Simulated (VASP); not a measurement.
Input:

```yaml
crystal:
  lattice:
    - [0.00000, 2.07794, 2.07794]
    - [2.07794, 0.00000, 2.07794]
    - [2.07794, 2.07794, 0.00000]
  atoms:
    - { symbol: Be, position: [0.25000, 0.25000, 0.25000] }
    - { symbol: Be, position: [0.75000, 0.75000, 0.75000] }
    - { symbol: C, position: [0.00000, 0.00000, 0.00000] }
```

These are PBE GGA, VASP's PBE PAW potentials (set 64) (plane waves; VASP) values and carry that method's errors. Numerical set-up: 600 eV cut-off, 8×8×8 Γ-centred mesh, Gaussian smearing of 0.050 eV, potentials Be C.

Give the stress tensor in GPa (positive for a compressed cell).

```
30.81   0.00   0.00
 0.00  30.81   0.00
 0.00   0.00  30.81
```
The pressure is its mean diagonal, 30.81 GPa.

The compound is Be2C in the antifluorite structure. This cell was strained or had an atom moved on purpose.
